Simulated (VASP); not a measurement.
A convergence study with VASP on Mg (hcp): a few settings are varied, all else stays as given below, so the limit is that of these other settings.

```
Mg
1.0
    1.60500    -2.77994     0.00000
    1.60500     2.77994     0.00000
    0.00000     0.00000     5.21000
Mg
2
Direct
  0.33333   0.66667   0.25000
  0.66667   0.33333   0.75000
```

Method: PBE GGA, VASP's PBE PAW potentials (set 64) (plane waves; VASP). The last row used: 550 eV cut-off, 21×21×11 Γ-centred mesh, second-order Methfessel-Paxton smearing of 0.40 eV, potentials Mg.

```csv
setting,E (eV/atom),pressure (GPa),irreducible k-points
"ISMEAR = -1, SIGMA = 0.01, 7×7×4 mesh",-1.5157,-0.39,24
"ISMEAR = -1, SIGMA = 0.2, 7×7×4 mesh",-1.5167,-0.36,24
"ISMEAR = 0, SIGMA = 0.01, 7×7×4 mesh",-1.5156,-0.39,24
"ISMEAR = 0, SIGMA = 0.2, 7×7×4 mesh",-1.5165,-0.38,24
"ISMEAR = 1, SIGMA = 0.01, 7×7×4 mesh",-1.5155,-0.39,24
"ISMEAR = 1, SIGMA = 0.2, 7×7×4 mesh",-1.5163,-0.39,24
"ISMEAR = 2, SIGMA = 0.01, 7×7×4 mesh",-1.5155,-0.39,24
"ISMEAR = 2, SIGMA = 0.2, 7×7×4 mesh",-1.5161,-0.40,24
"ISMEAR = -1, SIGMA = 0.05, 15×15×8 mesh",-1.5051,-0.59,135
"ISMEAR = -1, SIGMA = 0.2, 15×15×8 mesh",-1.5057,-0.43,135
"ISMEAR = 0, SIGMA = 0.05, 15×15×8 mesh",-1.5050,-0.61,135
"ISMEAR = 0, SIGMA = 0.2, 15×15×8 mesh",___,___,135
"ISMEAR = 1, SIGMA = 0.05, 15×15×8 mesh",-1.5049,-0.62,135
"ISMEAR = 1, SIGMA = 0.2, 15×15×8 mesh",-1.5051,-0.60,135
"ISMEAR = 2, SIGMA = 0.05, 15×15×8 mesh",-1.5049,-0.63,135
"ISMEAR = 2, SIGMA = 0.2, 15×15×8 mesh",-1.5051,-0.61,135
"ISMEAR = -1, SIGMA = 0.05, 21×21×11 mesh",-1.5062,-0.58,288
"ISMEAR = -1, SIGMA = 0.4, 21×21×11 mesh",-1.5043,-0.01,288
"ISMEAR = 0, SIGMA = 0.05, 21×21×11 mesh",___,-0.59,288
"ISMEAR = 0, SIGMA = 0.4, 21×21×11 mesh",-1.5059,-0.48,288
"ISMEAR = 1, SIGMA = 0.05, 21×21×11 mesh",-1.5062,-0.59,288
"ISMEAR = 1, SIGMA = 0.4, 21×21×11 mesh",-1.5062,-0.58,288
"ISMEAR = 2, SIGMA = 0.05, 21×21×11 mesh",-1.5062,-0.60,288
"ISMEAR = 2, SIGMA = 0.4, 21×21×11 mesh",-1.5062,-0.58,288
```

Task: Complete the blanks.

Result: 
- ISMEAR = 0, SIGMA = 0.2, 15×15×8 mesh, E (eV/atom): -1.5053
- ISMEAR = 0, SIGMA = 0.2, 15×15×8 mesh, pressure (GPa): -0.57
- ISMEAR = 0, SIGMA = 0.05, 21×21×11 mesh, E (eV/atom): -1.5063

VASP warned of too few bands at ISMEAR = -1, SIGMA = 0.4, 21×21×11 mesh.

Left out are rungs that failed or repeat a setting and relaxations that didn't move; long series are thinned to 24 rows.

The compound is Mg in the hcp structure. The cell was not relaxed at this level.
